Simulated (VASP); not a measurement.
A convergence study with VASP on C (space group no. 227 when undisturbed): only EDIFF, the threshold for electronic self-consistency (in eV), is varied, all else stays as given below, so the limit is that of these other settings. One atom is moved off its site, so that forces are finite.

```xyz
2
Lattice="0.0000 1.7924 1.7924 1.7924 0.0000 1.7924 1.7924 1.7924 0.0000" Properties=species:S:1:pos:R:3 pbc="T T T"
C      0.0289     0.0289     0.0289
C      0.8962     0.8962     0.8962
```

These are PBE GGA, VASP's PBE PAW potentials (set 64) (plane waves; VASP) values and carry that method's errors. The last row used: 400 eV cut-off, 12×12×12 Γ-centred mesh, Fermi-Dirac smearing of 0.010 eV, potentials C.

Gaps are read on the run's mesh, which can miss a band edge.

| setting | pressure (GPa) | largest force (eV/Å) | gap on the mesh (eV) | irreducible k-points |
|---|---|---|---|---|
| EDIFF = 1E-01 | -7.98 | 1.974 | 3.592 | 189 |
| EDIFF = 1E-02 | -7.97 | 1.973 | 3.592 | 189 |
| EDIFF = 1E-03 | -7.44 | 1.972 | 3.598 | 189 |
| EDIFF = 1E-04 | -7.40 | 1.972 | 3.598 | 189 |
| EDIFF = 1E-05 | -7.47 | 1.972 | 3.599 | 189 |
| EDIFF = 1E-06 | -7.47 | 1.972 | 3.599 | 189 |
| EDIFF = 1E-07 | -7.47 | 1.972 | 3.598 | 189 |
| EDIFF = 1E-08 | -7.47 | 1.972 | 3.598 | 189 |
| EDIFF = 1E-10 | -7.47 | 1.972 | 3.598 | 189 |
| EDIFF = 1E-12 | -7.47 | 1.972 | 3.598 | 189 |

Left out are rungs that failed or repeat a setting and relaxations that didn't move; long series are thinned to 24 rows.

The structure is diamond with one atom displaced, which lowers the space group from no. 227 to no. 166. The cell was not relaxed at this level.
